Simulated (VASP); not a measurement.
```
WC
1.0
    1.43823    -2.49109     0.00000
    1.43823     2.49109     0.00000
    0.00000     0.00000     2.81239
W C
1 1
Direct
  0.00000   0.00000   0.00000
  0.33333   0.66667   0.50000
```

These are PBEsol GGA, VASP's PBE PAW potentials (set 64) (plane waves; VASP 6.6.1) values and carry that method's errors. Settings: 620 eV cut-off, 15×15×13 Γ-centred mesh, first-order Methfessel-Paxton smearing of 0.10 eV, potentials W_sv C.

The starting cell is already compressed, with a pressure of about 10 GPa. Energy and stress use the plane-wave basis of the starting cell.

Task: The ions, cell shape and volume at an external pressure of 20.0 GPa are relaxed. What does this cell relax into?

Result: 
```
WC
1.0
    1.42717    -2.47193     0.00000
    1.42717     2.47193     0.00000
    0.00000     0.00000     2.79519
W C
1 1
Cartesian
  0.00000   0.00000   0.00000
  1.42717   0.82398   1.39759
```
Space group P-6m2 (187), at a tolerance of 0.03 Å.

Task: How do energy and volume change from the first to the last step?

Result: The energy (σ→0) changes by +20.2 meV/atom and the volume by -2.1 %, in 7 ionic steps.

The compound is WC in the wc structure. This run relaxes it under an external pressure of 20 GPa. Symmetry was kept, so distortions that lower it aren't found.
